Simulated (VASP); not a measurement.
Computed with PBEsol GGA, VASP's PBE PAW potentials (set 64) (plane waves; VASP 6.6.1).

VASP input:

POSCAR:
```
PbO2
4.8880680
  1.0000000000   0.0000000000   0.0000000000
  0.0000000000   1.0000000000   0.0000000000
  0.0000000000   0.0000000000   0.6824878459
Pb O
2 4
Cart
  0.0000000000   0.0000000000   0.0000000000
  0.5000000000   0.5000000000   0.3412439230
  0.3074300000   0.3074300000   0.0000000000
  0.6925700000   0.6925700000   0.0000000000
  0.1925700000   0.8074300000   0.3412439230
  0.8074300000   0.1925700000   0.3412439230
```

**INCAR**
```
! general
SYSTEM =PbO2
PREC   =Accurate
ENCUT  =400
LREAL  =F
LASPH  =T

! electronic loop
EDIFF  =1E-6
NELM   =100
ALGO   =Normal
LMAXMIX=4

! smearing
ISMEAR =0
SIGMA  =0.136

! functional
GGA    =PS

! ions
ISIF   =2

! output
LWAVE  =F
LCHARG =F
```

**KPOINTS**
```
K-points
0
G
6 6 8
```

POTCAR, in this order: Pb_d O (PBE.64 set). Program: vasp_std.

What VASP printed:

File OSZICAR:
```
       N       E                     dE             d eps       ncg     rms          rms(c)
DAV:   1     0.620736238238E+03    0.62074E+03   -0.22951E+04  3131   0.174E+03
DAV:   2     0.385837229862E+02   -0.58215E+03   -0.56327E+03  3465   0.499E+02
DAV:   3    -0.362296265123E+02   -0.74813E+02   -0.73609E+02  3984   0.209E+02
DAV:   4    -0.389165996169E+02   -0.26870E+01   -0.26792E+01  3730   0.433E+01
DAV:   5    -0.390429590828E+02   -0.12636E+00   -0.12635E+00  4266   0.836E+00    0.130E+01
DAV:   6    -0.339662889258E+02    0.50767E+01   -0.20652E+01  4846   0.561E+01    0.422E+00
DAV:   7    -0.339809710791E+02   -0.14682E-01   -0.14934E+00  3324   0.877E+00    0.269E+00
DAV:   8    -0.339488201808E+02    0.32151E-01   -0.38515E-01  4832   0.676E+00    0.104E+00
DAV:   9    -0.339251762226E+02    0.23644E-01   -0.94304E-02  5042   0.419E+00    0.121E-01
DAV:  10    -0.339261745163E+02   -0.99829E-03   -0.81253E-03  3525   0.582E-01    0.911E-02
DAV:  11    -0.339261601110E+02    0.14405E-04   -0.30546E-04  4851   0.192E-01    0.313E-02
DAV:  12    -0.339261502876E+02    0.98234E-05   -0.31941E-05  4887   0.668E-02    0.131E-02
DAV:  13    -0.339261467413E+02    0.35463E-05   -0.14535E-05  4327   0.527E-02    0.225E-03
DAV:  14    -0.339261471822E+02   -0.44090E-06   -0.21974E-06  2604   0.145E-02
   1 F= -.33926147E+02 E0= -.33925489E+02  d E =-.131561E-02
```

OUTCAR:
```
------------------------ aborting loop because EDIFF is reached ----------------------------------------
  FORCE on cell =-STRESS in cart. coord.  units (eV):
  Direction    XX          YY          ZZ          XY          YZ          ZX
  --------------------------------------------------------------------------------------
  Total        2.3893398      2.3893398      4.4063993      0.0000000      0.0000000      0.0000000
  in kB       48.0266028     48.0266028     88.5702338      0.0000000      0.0000000      0.0000000
  external PRESSURE =      61.5411465 kB  Pullay stress =       0.0000000 kB
  volume of cell :       79.71
      direct lattice vectors                 reciprocal lattice vectors
     4.888068000  0.000000000  0.000000000     0.204579805  0.000000000  0.000000000
     0.000000000  4.888068000  0.000000000     0.000000000  0.204579805  0.000000000
     0.000000000  0.000000000  3.336047000     0.000000000  0.000000000  0.299755969
 POSITION                                       TOTAL-FORCE (eV/Angst)
 -----------------------------------------------------------------------------------
      0.00000      0.00000      0.00000         0.000000     -0.000000      0.000000
      2.44403      2.44403      1.66802         0.000000     -0.000000      0.000000
      1.50274      1.50274      0.00000        -0.119747     -0.119747     -0.000000
      3.38533      3.38533      0.00000         0.119747      0.119747      0.000000
      0.94130      3.94677      1.66802         0.119747     -0.119747      0.000000
      3.94677      0.94130      1.66802        -0.119747      0.119747      0.000000
 -----------------------------------------------------------------------------------
    total drift:                                0.000000      0.000000      0.000000
  FREE ENERGIE OF THE ION-ELECTRON SYSTEM (eV)
  ---------------------------------------------------
  free  energy   TOTEN  =       -33.9261471822 eV

  energy  without entropy=      -33.9248315702  energy(sigma->0) =      -33.92548938
```
(Selected blocks of OUTCAR.)

At this cut-off the stress carries a Pulay error, which pulls relaxed volumes low.

The structure comes from a computed database's PbO2 entry; how it stands against other phases isn't given here. The cell was not relaxed at this level. The run is one of a series of settings (GGA = PS against the base run), some of them coarse on purpose.
